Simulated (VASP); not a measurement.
VASP runs on MgF2 (rutile) share one base input (PBE GGA, plane waves, VASP's PBE PAW potentials (set 64)) and change the settings named in each case.

**KPOINTS**
```
kpoints
0
gamma
 4 4 6
```

**INCAR**
```
! general
SYSTEM=MgF2
PREC  =Accurate
ENCUT =700
LREAL =F
LASPH =T

! electronic loop
EDIFF =1E-7
NELM  =100
ALGO  =Normal

! smearing
ISMEAR=0
SIGMA =0.05

! functional
GGA   =PE

! ions
ISIF  =2

! output
LWAVE =F
LCHARG=F
```

POSCAR:
```
MgF2
9.240
  0.5000000000   0.0000000000   0.0000000000
  0.0000000000   0.5000000000   0.0000000000
  0.0000000000   0.0000000000   0.3300865801
Mg F
2 4
Cartesian
  0.0000000000   0.0000000000   0.0000000000
  0.2500000000   0.2500000000   0.1650432900
  0.1515000000   0.1515000000   0.0000000000
  0.4015000000   0.0985000000   0.1650432900
  0.0985000000   0.4015000000   0.1650432900
  0.3485000000   0.3485000000   0.0000000000
```

POTCAR, in this order: Mg F (PBE.64 set). Program: vasp_std.

```
change                                       P (GPa)  electronic steps
-------------------------------------------  -------  ----------------
base run                                        3.75                13
LOPTICS = .TRUE., NBANDS = 17, NEDOS = 601      3.74                13
LOPTICS = .TRUE., NBANDS = 18, NEDOS = 601      3.74                13
LOPTICS = .TRUE., NBANDS = 20, NEDOS = 601      3.75                13
LOPTICS = .TRUE., NBANDS = 24, NEDOS = 601      3.74                14
LOPTICS = .TRUE., NBANDS = 32, NEDOS = 601      3.76                13
LOPTICS = .TRUE., NBANDS = 48, NEDOS = 601      3.75                13
LOPTICS = .TRUE., NBANDS = 80, NEDOS = 601      3.74                13
LOPTICS = .TRUE., NBANDS = 144, NEDOS = 601     3.74                13
```

The compound is MgF2 in the rutile structure. The cell was not relaxed at this level.
